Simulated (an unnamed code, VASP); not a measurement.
## BiSb in two plane-wave programs

Aim: how closely do two programs agree when they are given the same cell, functional and k mesh? The cell is generated by rule, not measured, and may not be a known phase. The cell is taken from a series of runs on this material, whose earlier steps may have relaxed, scaled, displaced or heated it; both programs get it as it stands.

Program: the unnamed code. Level of theory: plane waves, with VASP 6.6.1 beside it; PBEsol. Results are calculated unless marked as measured.

The structure was built from a prototype and need not be the compound's stable phase.

## Step 1: The structure

Symmetry: P6_3mc, No. 186, hexagonal system. Conventional cell: a = 5.296 Å, b = 5.296 Å, c = 6.594 Å, α = 90.00°, β = 90.00°, γ = 120.00°. Nearest to Bi lie 4 Sb at 2.96 to 3.08 Å. Nearest to Sb lie 4 Bi at 2.96 to 3.08 Å. Farther neighbours are not listed.

Structure file:

```xyz
4
Lattice="5.2959 0.0000 0.0000 -2.6480 4.5864 0.0000 0.0000 0.0000 6.5945" Properties=species:S:1:pos:R:3 pbc="T T T"
Bi    0.0000    3.0576    1.5103
Bi    2.6480    1.5288    4.8076
Sb    2.6480    1.5288    1.8473
Sb    0.0000    3.0576    5.1445
```

## Step 2: VASP: zone-centre phonons, PBEsol

Second derivatives magnify differences that forces hide, and they need a tight electronic threshold.

Lines of VASP's logs that name or quote its potential files are left out.

Contents of INCAR:

```
SYSTEM = BiSb
PREC = Accurate
ENCUT = 500
EDIFF = 1E-08
NELM = 120
ISMEAR = 1
SIGMA = 0.15
LREAL = .FALSE.
ALGO = Normal
GGA = PS
NBANDS = 26
LORBIT = 11
LWAVE = .FALSE.
LCHARG = .FALSE.
ISIF = 2
IBRION = 8
LASPH = .TRUE.
GGA_COMPAT = .FALSE.
KPAR = 2
```

Contents of POSCAR:

```
BiSb
1.0
    5.2959251457      0.0000000000      0.0000000000
   -2.6479625729      4.5864057127      0.0000000000
    0.0000000000      0.0000000000      6.5944946435
Bi Sb
2 2
Direct
    0.3333333333      0.6666666667      0.2290253502
    0.6666666667      0.3333333333      0.7290253502
    0.6666666667      0.3333333333      0.2801228636
    0.3333333333      0.6666666667      0.7801228636
```

Contents of KPOINTS:

```
Automatic mesh
0
Gamma
9 9 6
0 0 0
```

PAW data sets: Bi_d and Sb (PBE family, release 64).

Launch:

```sh
mpirun -np 2 vasp_std
```

Numbers of over 12 decimals in the logs are rounded to 6 here.

The log of the run:

```text
[banner, memory and clock lines left out]
running    2 mpi-ranks, on    1 nodes
 distrk:  each k-point on    1 cores,    2 groups
 distr:  one band on    1 cores,    1 groups

 POSCAR found type information on POSCAR BiSb
 POSCAR found :  2 types and       4 ions
|                                                                             |
|               ----> ADVICE to this user running VASP <----                  |
|                                                                             |
|     You enforced a specific xc type in the INCAR file but a different       |
|     [... a line on the potential file left out ...]
|     I HOPE YOU KNOW WHAT YOU ARE DOING!                                     |
|                                                                             |

 LDA part: xc-table for (Slater+PW92), standard interpolation
 POSCAR, INCAR and KPOINTS ok, starting setup
 FFT: planning ... GRIDC
 FFT: planning ... GRID_SOFT
 FFT: planning ... GRID
 WAVECAR not read
 entering main loop
       N       E                     dE             d eps       ncg     rms          rms(c)
DAV:   1     0.368059923856E+03    0.36806E+03   -0.18373E+04  2544   0.143E+03
DAV:   2     0.183858911658E+02   -0.34967E+03   -0.34526E+03  2694   0.376E+02
DAV:   3    -0.159383332453E+02   -0.34324E+02   -0.33795E+02  3168   0.139E+02
DAV:   4    -0.171475572511E+02   -0.12092E+01   -0.12067E+01  2912   0.285E+01
DAV:   5    -0.171999344473E+02   -0.52377E-01   -0.52371E-01  3486   0.560E+00    0.286E+00
DAV:   6    -0.171007253871E+02    0.99209E-01   -0.27076E-01  2942   0.253E+00    0.160E+00
DAV:   7    -0.170838102151E+02    0.16915E-01   -0.55072E-02  3116   0.114E+00    0.755E-01
DAV:   8    -0.170817369613E+02    0.20733E-02   -0.12068E-02  3136   0.568E-01    0.909E-02
DAV:   9    -0.170818391732E+02   -0.10221E-03   -0.99961E-04  2822   0.154E-01    0.491E-02
DAV:  10    -0.170820932040E+02   -0.25403E-03   -0.39407E-04  2632   0.961E-02    0.221E-02
DAV:  11    -0.170820971132E+02   -0.39092E-05   -0.22136E-05  3460   0.216E-02    0.126E-02
DAV:  12    -0.170821065370E+02   -0.94238E-05   -0.21032E-05  2592   0.214E-02    0.112E-03
DAV:  13    -0.170821067639E+02   -0.22693E-06   -0.30867E-07  3310   0.317E-03    0.676E-04
DAV:  14    -0.170821070246E+02   -0.26066E-06   -0.15265E-07  2214   0.162E-03    0.196E-04
DAV:  15    -0.170821070489E+02   -0.24288E-07   -0.12769E-08  2140   0.874E-04    0.909E-05
DAV:  16    -0.170821070575E+02   -0.85693E-08   -0.30113E-09  1608   0.353E-04
   1 F= -.17082107E+02 E0= -.17082524E+02  d E =0.125059E-02
 Linear response reoptimize wavefunctions to high precision
DAV:   1    -0.170821070567E+02    0.72851E-09   -0.42881E-10  1450   0.190E-04
DAV:   2    -0.170821070567E+02    0.70941E-10   -0.11901E-10  1368   0.105E-04
 Linear response DOF=           4
 Linear response progress:
  Degree of freedom:   1/  4
       N       E                     dE             d eps       ncg     rms          rms(c)
RMM:   1    -0.333691125271E+00   -0.33369E+00    0.22561E-01 16612   0.819E+00
RMM:   2    -0.341973137516E+00   -0.82820E-02   -0.20635E-02 20300   0.938E-01    0.343E-02
RMM:   3    -0.342049716202E+00   -0.76579E-04   -0.18428E-03 24491   0.286E-01    0.217E-02
RMM:   4    -0.341932889259E+00    0.11683E-03   -0.14655E-04 24523   0.830E-02    0.499E-03
RMM:   5    -0.341955439648E+00   -0.22550E-04   -0.60414E-05 25269   0.273E-02    0.249E-03
RMM:   6    -0.341968270523E+00   -0.12831E-04   -0.99705E-06 24429   0.110E-02    0.732E-04
RMM:   7    -0.341971987060E+00   -0.37165E-05   -0.62717E-06 25342   0.451E-03    0.454E-04
RMM:   8    -0.341969307034E+00    0.26800E-05    0.20944E-07 24088   0.153E-03    0.781E-05
RMM:   9    -0.341968813172E+00    0.49386E-06   -0.19883E-07 25756   0.562E-04    0.369E-05
RMM:  10    -0.341968654372E+00    0.15880E-06   -0.45200E-07 24512   0.282E-04    0.112E-05
RMM:  11    -0.341968813636E+00   -0.15926E-06   -0.39208E-07 25398   0.163E-04    0.406E-06
RMM:  12    -0.341968826434E+00   -0.12798E-07   -0.55706E-08 25184   0.109E-04    0.185E-06
RMM:  13    -0.341968807773E+00    0.18661E-07   -0.38663E-08 25151   0.834E-05    0.771E-07
RMM:  14    -0.341968792565E+00    0.15209E-07   -0.27377E-09 24329   0.702E-05    0.454E-07
RMM:  15    -0.341968783951E+00    0.86136E-08    0.40248E-09 23153   0.630E-05    0.171E-07
 first order change of Fermi-energy  -0.41684E-04
 force on displaced ion       1 direction 1 :  -3.398  -0.000  -0.000
 Linear response progress:
  Degree of freedom:   2/  4
       N       E                     dE             d eps       ncg     rms          rms(c)
RMM:   1    -0.342348157591E+00   -0.34235E+00    0.19882E-01  4305   0.796E+00
RMM:   2    -0.349343299424E+00   -0.69951E-02   -0.21068E-02  5117   0.956E-01    0.443E-02
RMM:   3    -0.349356974940E+00   -0.13676E-04   -0.18145E-03  6106   0.285E-01    0.255E-02
RMM:   4    -0.349240290349E+00    0.11668E-03   -0.18117E-04  6079   0.846E-02    0.914E-03
RMM:   5    -0.349242577201E+00   -0.22869E-05    0.31916E-06  6033   0.282E-02    0.331E-03
RMM:   6    -0.349255551842E+00   -0.12975E-04   -0.94133E-08  6024   0.119E-02    0.936E-04
RMM:   7    -0.349264851905E+00   -0.93001E-05    0.37638E-07  5823   0.578E-03    0.308E-04
RMM:   8    -0.349264476901E+00    0.37500E-06   -0.56262E-07  6010   0.236E-03    0.187E-04
RMM:   9    -0.349262491985E+00    0.19849E-05   -0.44196E-07  5469   0.112E-03    0.497E-05
RMM:  10    -0.349262926963E+00   -0.43498E-06   -0.39061E-07  6362   0.569E-04    0.283E-05
RMM:  11    -0.349262865630E+00    0.61333E-07   -0.42134E-07  6023   0.304E-04    0.120E-05
RMM:  12    -0.349262860334E+00    0.52968E-08   -0.45620E-09  6418   0.194E-04    0.371E-06
 first order change of Fermi-energy   0.18495E+00
 force on displaced ion       1 direction 3 :  -0.000   0.000  -5.318
 Linear response progress:
  Degree of freedom:   3/  4
       N       E                     dE             d eps       ncg     rms          rms(c)
RMM:   1    -0.300278563554E-01   -0.30028E-01    0.21508E-02 21761   0.916E-01
RMM:   2    -0.280997712815E-01    0.19281E-02   -0.24916E-03 20000   0.257E-01    0.379E-02
RMM:   3    -0.281880443516E-01   -0.88273E-04   -0.27835E-04 24247   0.883E-02    0.190E-02
RMM:   4    -0.282286487720E-01   -0.40604E-04   -0.41461E-05 23637   0.358E-02    0.539E-03
RMM:   5    -0.282456485109E-01   -0.17000E-04   -0.13570E-05 25716   0.146E-02    0.236E-03
RMM:   6    -0.282428141013E-01    0.28344E-05    0.24734E-06 24569   0.304E-03    0.898E-04
RMM:   7    -0.282423717598E-01    0.44234E-06    0.22313E-07 24636   0.102E-03    0.233E-04
RMM:   8    -0.282426113523E-01   -0.23959E-06    0.79564E-08 24712   0.461E-04    0.450E-05
RMM:   9    -0.282427745826E-01   -0.16323E-06    0.32721E-07 25478   0.172E-04    0.273E-05
RMM:  10    -0.282428814712E-01   -0.10689E-06    0.17803E-08 24920   0.770E-05    0.566E-06
RMM:  11    -0.282428828281E-01   -0.13570E-08   -0.89198E-10 26065   0.388E-05    0.169E-06
 first order change of Fermi-energy   0.38378E-04
 force on displaced ion       3 direction 1 :  -3.280   0.001   0.000
 Linear response progress:
  Degree of freedom:   4/  4
       N       E                     dE             d eps       ncg     rms          rms(c)
RMM:   1    -0.330123956170E-01   -0.33012E-01    0.23824E-02  5216   0.941E-01
RMM:   2    -0.310685318336E-01    0.19439E-02   -0.35796E-03  5106   0.292E-01    0.434E-02
RMM:   3    -0.310550290780E-01    0.13503E-04   -0.27556E-04  5502   0.113E-01    0.228E-02
RMM:   4    -0.310639796542E-01   -0.89506E-05   -0.56245E-05  6041   0.441E-02    0.790E-03
RMM:   5    -0.310719185794E-01   -0.79389E-05   -0.45045E-06  6364   0.181E-02    0.327E-03
RMM:   6    -0.310714038759E-01    0.51470E-06    0.22010E-06  5545   0.361E-03    0.122E-03
RMM:   7    -0.310710816876E-01    0.32219E-06    0.90453E-07  5498   0.162E-03    0.171E-04
RMM:   8    -0.310709789800E-01    0.10271E-06   -0.61623E-09  6359   0.665E-04    0.641E-05
RMM:   9    -0.310709512843E-01    0.27696E-07    0.12590E-07  6017   0.248E-04    0.307E-05
RMM:  10    -0.310709995667E-01   -0.48282E-07    0.15853E-07  5437   0.953E-05    0.134E-05
RMM:  11    -0.310710431888E-01   -0.43622E-07    0.15751E-07  5844   0.549E-05    0.583E-06
RMM:  12    -0.310710658930E-01   -0.22704E-07    0.94433E-09  5832   0.386E-05    0.198E-06
RMM:  13    -0.310710659764E-01   -0.83346E-10    0.28626E-08  6683   0.268E-05    0.616E-07
 first order change of Fermi-energy  -0.18507E+00
 force on displaced ion       3 direction 3 :   0.000  -0.000  -5.073
 Linear response finished
```

OUTCAR, selected parts (step 2):

```text
ion  position               nearest neighbor table
   1  0.333  0.667  0.229-   4 2.96   3 3.08   3 3.08   3 3.08   4 3.63
   2  0.667  0.333  0.729-   3 2.96   4 3.08   4 3.08   4 3.08   3 3.63
   3  0.667  0.333  0.280-   2 2.96   1 3.08   1 3.08   1 3.08   2 3.63
   4  0.333  0.667  0.780-   1 2.96   2 3.08   2 3.08   2 3.08   1 3.63

  LATTYP: Found a hexagonal cell.
 ALAT       =     5.2959251457
 C/A-ratio  =     1.2452016337

 Subroutine GETGRP returns: Found 12 space group operations
 (whereof  6 operations were pure point group operations)

The static configuration has the point symmetry C_3v.
 The point group associated with its full space group is C_6v.

 Found     48 irreducible k-points:

   k-points           NKPTS =     48   k-points in BZ     NKDIM =     48   number of bands    NBANDS=     26

   dimension x,y,z NGX =    40 NGY =   40 NGZ =   48
   dimension x,y,z NGXF=    80 NGYF=   80 NGZF=   96

   ENCUT  =  500.0 eV  36.75 Ry    6.06 a.u.   9.66  9.66 12.02*2*pi/ulx,y,z

   NELECT =      40.0000    total number of electrons

 k-points in reciprocal lattice and weights: Automatic mesh
   0.00000000  0.00000000  0.00000000       0.002
   0.11111111 -0.00000000  0.00000000       0.012
   0.22222222 -0.00000000  0.00000000       0.012
   0.33333333 -0.00000000  0.00000000       0.012
   0.44444444 -0.00000000  0.00000000       0.012
   0.11111111  0.11111111  0.00000000       0.012
   0.22222222  0.11111111  0.00000000       0.025
   0.33333333  0.11111111  0.00000000       0.025
   0.44444444  0.11111111  0.00000000       0.012
[...]
0.33333333  0.22222222  0.50000000       0.025
   0.33333333  0.33333333  0.50000000       0.004

 average (electrostatic) potential at core
       1-106.1228       2-106.1228       3 -87.7659       4 -87.7659

  Total       -0.0170367     -0.0170367      0.0197903      0.0000000      0.0000000      0.0000000
  in kB       -0.1704121     -0.1704121      0.1979555      0.0000000      0.0000000      0.0000000
  external PRESSURE =      -0.0476229 kB  Pullay stress =       0.0000000 kB

  energy-cutoff  :      500.00
  volume of cell :      160.18
      direct lattice vectors                 reciprocal lattice vectors
     5.295925146  0.000000000  0.000000000     0.188824421  0.109017830  0.000000000
    -2.647962573  4.586405713  0.000000000     0.000000000  0.218035661  0.000000000
     0.000000000  0.000000000  6.594494644     0.000000000  0.000000000  0.151641643

 POSITION                                       TOTAL-FORCE (eV/Angst)
 -----------------------------------------------------------------------------------
     -0.00000      3.05760      1.51031         0.000000     -0.000000      0.007976
      2.64796      1.52880      4.80755        -0.000000     -0.000000      0.007976
      2.64796      1.52880      1.84727        -0.000000      0.000000     -0.007976
     -0.00000      3.05760      5.14452        -0.000000     -0.000000     -0.007976
 -----------------------------------------------------------------------------------
    total drift:                               -0.000000      0.000000     -0.000609

 Eigenvectors and eigenvalues of the dynamical matrix
 ----------------------------------------------------

   1 f  =    4.138740 THz    26.004472 2PiTHz  138.053513 cm-1    17.116446 meV
             X         Y         Z           dx          dy          dz
     -0.000000  3.057604  1.510306    -0.000000    0.000000   -0.409832
      2.647963  1.528802  4.807554    -0.000000    0.000000    0.409832
      2.647963  1.528802  1.847269     0.000000   -0.000000   -0.576227
     -0.000000  3.057604  5.144516     0.000000   -0.000000    0.576227

   2 f  =    3.752160 THz    23.575515 2PiTHz  125.158579 cm-1    15.517679 meV
             X         Y         Z           dx          dy          dz
     -0.000000  3.057604  1.510306     0.349183   -0.250067   -0.000000
      2.647963  1.528802  4.807554     0.349183   -0.250067   -0.000000
      2.647963  1.528802  1.847269    -0.456694    0.327060    0.000000
     -0.000000  3.057604  5.144516    -0.456694    0.327060    0.000000

   3 f  =    3.752160 THz    23.575515 2PiTHz  125.158579 cm-1    15.517679 meV
             X         Y         Z           dx          dy          dz
     -0.000000  3.057604  1.510306    -0.250067   -0.349183    0.000000
      2.647963  1.528802  4.807554    -0.250067   -0.349183    0.000000
      2.647963  1.528802  1.847269     0.327060    0.456694   -0.000000
     -0.000000  3.057604  5.144516     0.327060    0.456694   -0.000000

   4 f  =    3.536112 THz    22.218048 2PiTHz  117.952005 cm-1    14.624178 meV
             X         Y         Z           dx          dy          dz
     -0.000000  3.057604  1.510306     0.000000    0.000000    0.427887
      2.647963  1.528802  4.807554     0.000000    0.000000    0.427887
      2.647963  1.528802  1.847269    -0.000000   -0.000000   -0.562950
     -0.000000  3.057604  5.144516    -0.000000   -0.000000   -0.562950

   5 f  =    2.661754 THz    16.724293 2PiTHz   88.786553 cm-1    11.008125 meV
             X         Y         Z           dx          dy          dz
     -0.000000  3.057604  1.510306     0.360235   -0.257986   -0.000000
      2.647963  1.528802  4.807554    -0.360235    0.257986   -0.000000
      2.647963  1.528802  1.847269    -0.448024    0.320857    0.000000
     -0.000000  3.057604  5.144516     0.448024   -0.320857   -0.000000

   6 f  =    2.661754 THz    16.724293 2PiTHz   88.786553 cm-1    11.008125 meV
             X         Y         Z           dx          dy          dz
     -0.000000  3.057604  1.510306    -0.257986   -0.360235   -0.000000
      2.647963  1.528802  4.807554     0.257986    0.360235    0.000000
      2.647963  1.528802  1.847269     0.320857    0.448024   -0.000000
     -0.000000  3.057604  5.144516    -0.320857   -0.448024   -0.000000

   7 f  =    1.780980 THz    11.190225 2PiTHz   59.407086 cm-1     7.365537 meV
             X         Y         Z           dx          dy          dz
     -0.000000  3.057604  1.510306     0.000000   -0.000000    0.576227
      2.647963  1.528802  4.807554     0.000000    0.000000   -0.576227
      2.647963  1.528802  1.847269     0.000000    0.000000   -0.409832
     -0.000000  3.057604  5.144516     0.000000   -0.000000    0.409832

   8 f/i=    0.003108 THz     0.019528 2PiTHz    0.103671 cm-1     0.012854 meV
             X         Y         Z           dx          dy          dz
     -0.000000  3.057604  1.510306    -0.281002   -0.486390   -0.000000
      2.647963  1.528802  4.807554    -0.281002   -0.486390   -0.000000
      2.647963  1.528802  1.847269    -0.214851   -0.371889   -0.000000
     -0.000000  3.057604  5.144516    -0.214851   -0.371889   -0.000000

   9 f/i=    0.003108 THz     0.019528 2PiTHz    0.103671 cm-1     0.012854 meV
             X         Y         Z           dx          dy          dz
     -0.000000  3.057604  1.510306    -0.486390    0.281002    0.000000
      2.647963  1.528802  4.807554    -0.486390    0.281002    0.000000
      2.647963  1.528802  1.847269    -0.371889    0.214851    0.000000
     -0.000000  3.057604  5.144516    -0.371889    0.214851    0.000000

  10 f/i=    0.007157 THz     0.044968 2PiTHz    0.238725 cm-1     0.029598 meV
             X         Y         Z           dx          dy          dz
     -0.000000  3.057604  1.510306     0.000000    0.000000   -0.562950
      2.647963  1.528802  4.807554     0.000000    0.000000   -0.562950
      2.647963  1.528802  1.847269     0.000000    0.000000   -0.427887
     -0.000000  3.057604  5.144516     0.000000    0.000000   -0.427887

  11 f/i=    0.214634 THz     1.348583 2PiTHz    7.159410 cm-1     0.887653 meV
             X         Y         Z           dx          dy          dz
     -0.000000  3.057604  1.510306    -0.319772   -0.448799   -0.000000
      2.647963  1.528802  4.807554     0.319772    0.448799   -0.000000
      2.647963  1.528802  1.847269    -0.257113   -0.360858   -0.000000
     -0.000000  3.057604  5.144516     0.257113    0.360858   -0.000000

  12 f/i=    0.214634 THz     1.348583 2PiTHz    7.159410 cm-1     0.887653 meV
             X         Y         Z           dx          dy          dz
     -0.000000  3.057604  1.510306     0.448799   -0.319772   -0.000000
      2.647963  1.528802  4.807554    -0.448799    0.319772   -0.000000
      2.647963  1.528802  1.847269     0.360858   -0.257113   -0.000000
     -0.000000  3.057604  5.144516    -0.360858    0.257113   -0.000000

 ELASTIC MODULI CONTR FROM IONIC RELAXATION (kBar)
 Direction    XX          YY          ZZ          XY          YZ          ZX
 --------------------------------------------------------------------------------
 XX         -62.9988     51.7804     62.4679      0.0000     -0.0000     -0.0000
 YY          51.7804    -62.9988     62.4679      0.0000      0.0000      0.0000
 ZZ          62.4679     62.4679   -695.6890     -0.0000     -0.0000      0.0000
 XY           0.0000      0.0000     -0.0000    -57.3896     -0.0000      0.0000
 YZ          -0.0000      0.0000     -0.0000     -0.0000     -0.2691      0.0000
 ZX          -0.0000      0.0000      0.0000      0.0000      0.0000     -0.8326
 --------------------------------------------------------------------------------
```

(Continued in part 2 of 2.)

[Lines on the potential files, build, host, timing and source positions are cut from VASP's logs without a mark.]

[Logs are printed without paths, hosts, clocks, repeated set-up lines and the standing remarks that a program may print on its own settings, such as how far it seeks lower states.]

[Hosts, paths, dates, database ids (printed as entryN), source tags and the programs' standing remarks are cut or masked in the printed files.]

[VASP runs that did not converge can be left out without a line of their own.]
